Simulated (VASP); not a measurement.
All values below come from PBE GGA, VASP's PBE PAW potentials (set 64) (plane waves; VASP).

VASP ran on this input.

### KPOINTS
```
Regular mesh
0
G
5 6 1
0 0 0
```

INCAR:
```
! general
SYSTEM =GaN(110) slab
PREC   =Normal
ENCUT  =450
LREAL  =Auto
LASPH  =.True.

! electronic loop
EDIFF  =1E-5
NELM   =100
NELMIN =4
ALGO   =Normal
LMAXMIX=4

! smearing
ISMEAR =0
SIGMA  =0.05

! functional
GGA    =PE

! ions
IBRION =2
NSW    =120
ISIF   =2
EDIFFG =-0.03

! output
LWAVE  =.True.
LCHARG =.False.

! other
LDIPOL =.True.
IDIPOL =3
DIPOL  =0.5 0.5 0.5
```

**POSCAR**
```
GaN(110) slab
1
    4.5502311772    -0.0000000000    -0.0000000000
   -0.0000000000     3.2174996727     0.0000000000
    0.0000000000     0.0000000000    31.1878210534
Ga N
10 10
Direct
  0.9600914778   0.0000000000   0.7260023439
  0.5059120209   0.5000000000   0.6827993319
  0.0038219608   0.0000000000   0.6289697355
  0.5028748319   0.5000000000   0.5778735456
  0.0000174131   0.0000000000   0.5258393702
  0.5000174131   0.5000000000   0.4741606298
  0.0028748319   0.0000000000   0.4221264544
  0.5038219608   0.5000000000   0.3710302645
  0.0059120209   0.0000000000   0.3172006681
  0.4600914778   0.5000000000   0.2739976561
  0.2610347428   0.0000000000   0.6814063190
  0.7607027694   0.5000000000   0.7337291335
  0.2522089990   0.0000000000   0.5775164629
  0.7533473314   0.5000000000   0.6295110253
  0.2499884530   0.0000000000   0.4741627389
  0.7499884530   0.5000000000   0.5258372611
  0.2533473314   0.0000000000   0.3704889747
  0.7522089990   0.5000000000   0.4224835371
  0.2607027694   0.0000000000   0.2662708665
  0.7610347428   0.5000000000   0.3185936810
```

POTCAR, in this order: Ga_d N (PBE.64 set). Program: vasp_std.

**Question.** Predict the energy per atom (σ→0), band gap (on the k-mesh).

**Answer.** 
```json
{
  "energy per atom (σ→0)": "-5.922 eV/atom",
  "band gap (on the k-mesh)": "1.40 eV"
}
```

OSZICAR:
```
...
DAV:   4    -0.118446010132E+03    0.13663E-05   -0.82987E-05  2600   0.156E-01
  14 F= -.11844601E+03 E0= -.11844601E+03  d E =-.348117E-03
       N       E                     dE             d eps       ncg     rms          rms(c)
DAV:   1    -0.118446031629E+03   -0.20130E-04   -0.11758E-02  2668   0.383E-01    0.138E-02
DAV:   2    -0.118446078991E+03   -0.47362E-04   -0.49639E-04  3800   0.107E-01    0.598E-03
DAV:   3    -0.118446080402E+03   -0.14109E-05   -0.20154E-05  2072   0.395E-02    0.422E-03
DAV:   4    -0.118446080650E+03   -0.24829E-06   -0.49352E-06  1552   0.189E-02
  15 F= -.11844608E+03 E0= -.11844608E+03  d E =-.418635E-03
```

The cell is a thin slab with vacuum, built from GaN (zinc blende, a metastable form; wurtzite is the usual one): (110) face.
